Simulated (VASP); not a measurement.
Output of a VASP run:

**OSZICAR**
```
       N       E                     dE             d eps       ncg     rms          rms(c)
DAV:   1     0.106479867950E+03    0.10648E+03   -0.80102E+03  2676   0.113E+03
DAV:   2     0.548685886876E+00   -0.10593E+03   -0.10033E+03  2992   0.265E+02
DAV:   3    -0.431831464165E+01   -0.48670E+01   -0.48406E+01  3107   0.582E+01
DAV:   4    -0.434781574389E+01   -0.29501E-01   -0.29496E-01  2907   0.464E+00
DAV:   5    -0.434799296244E+01   -0.17722E-03   -0.17721E-03  3157   0.346E-01    0.561E+00
DAV:   6    -0.404712583642E+01    0.30087E+00   -0.64582E-01  3798   0.113E+01    0.465E+00
DAV:   7    -0.404102241006E+01    0.61034E-02   -0.10434E-01  2842   0.260E+00    0.229E+00
DAV:   8    -0.404039130616E+01    0.63110E-03   -0.10821E-02  2892   0.142E+00    0.165E-01
DAV:   9    -0.404028938747E+01    0.10192E-03   -0.16926E-03  3152   0.584E-01    0.519E-02
DAV:  10    -0.404030942108E+01   -0.20034E-04   -0.16823E-04  2797   0.169E-01    0.348E-02
DAV:  11    -0.404032842139E+01   -0.19000E-04   -0.53570E-05  2757   0.796E-02    0.149E-02
DAV:  12    -0.404032596031E+01    0.24611E-05   -0.97763E-06  2873   0.417E-02    0.529E-03
DAV:  13    -0.404032609790E+01   -0.13759E-06   -0.83118E-07  2867   0.637E-03    0.286E-03
DAV:  14    -0.404032617817E+01   -0.80264E-07   -0.18749E-07  2655   0.343E-03
   1 F= -.40403262E+01 E0= -.40403966E+01  d E =-.404033E+01
```

**OUTCAR**
```
------------------------ aborting loop because EDIFF is reached ----------------------------------------
  FORCE on cell =-STRESS in cart. coord.  units (eV):
  Direction    XX          YY          ZZ          XY          YZ          ZX
  --------------------------------------------------------------------------------------
  Total       -1.2283568     -0.9677953     -1.2283568     -0.0000000      0.0000000      0.0000000
  in kB      -29.5372686    -23.2717644    -29.5372686     -0.0000000      0.0000000      0.0000000
  external PRESSURE =     -27.4487672 kB  Pullay stress =       0.0000000 kB
  volume of cell :       66.63
      direct lattice vectors                 reciprocal lattice vectors
     0.000000000  3.134652299  3.260038391    -0.153372427  0.159507324  0.153372427
     3.260038391  0.000000000  3.260038391     0.153372427 -0.159507324  0.153372427
     3.260038391  3.134652299  0.000000000     0.153372427  0.159507324 -0.153372427
  FREE ENERGIE OF THE ION-ELECTRON SYSTEM (eV)
  ---------------------------------------------------
  free  energy   TOTEN  =        -4.0403261782 eV

  energy  without entropy=       -4.0405374461  energy(sigma->0) =       -4.04039660

 reached required accuracy - stopping structural energy minimisation
```
(Selected blocks of OUTCAR.)

POSCAR:
```
HgSe
1
    0.0000000000     3.1346522987     3.2600383906
    3.2600383906     0.0000000000     3.2600383906
    3.2600383906     3.1346522987     0.0000000000
Hg Se
1 1
Direct
  1.0000000000   0.0000000000   0.0000000000
  0.2500000000   0.2500000000   0.2500000000
```

Question: Reconstruct the remaining input files.

Answer: One answer among several that fit: the input of the run itself, PBE GGA, plane waves, VASP's PBE PAW potentials (set 64).

INCAR:
```
# general
SYSTEM  = HgSe
PREC    = Accurate
ENCUT   = 480   # plane-wave cut-off (eV)
LREAL   = .FALSE.   # projection in real space or not
LASPH   = .TRUE.   # aspherical one-centre terms

# electronic loop
EDIFF   = 1E-7
NELM    = 100
ALGO    = Normal
LMAXMIX = 6   # l cut-off of mixed one-centre charges

# smearing
ISMEAR  = 1   # Methfessel-Paxton
SIGMA   = 0.1

# functional
GGA     = PE   # PBE

# ions
IBRION  = 2   # conjugate gradients
NSW     = 30
ISIF    = 2   # forces and stress, cell fixed
EDIFFG  = -0.01

# output
LWAVE   = .FALSE.
LCHARG  = .FALSE.
```

**KPOINTS**
```
Automatic mesh
0
Gamma
10 10 10
0 0 0
```

POTCAR, in this order: Hg Se (PBE.64 set). Program: vasp_std.

The compound is HgSe in the zinc blende structure. This cell was strained or had an atom moved on purpose.
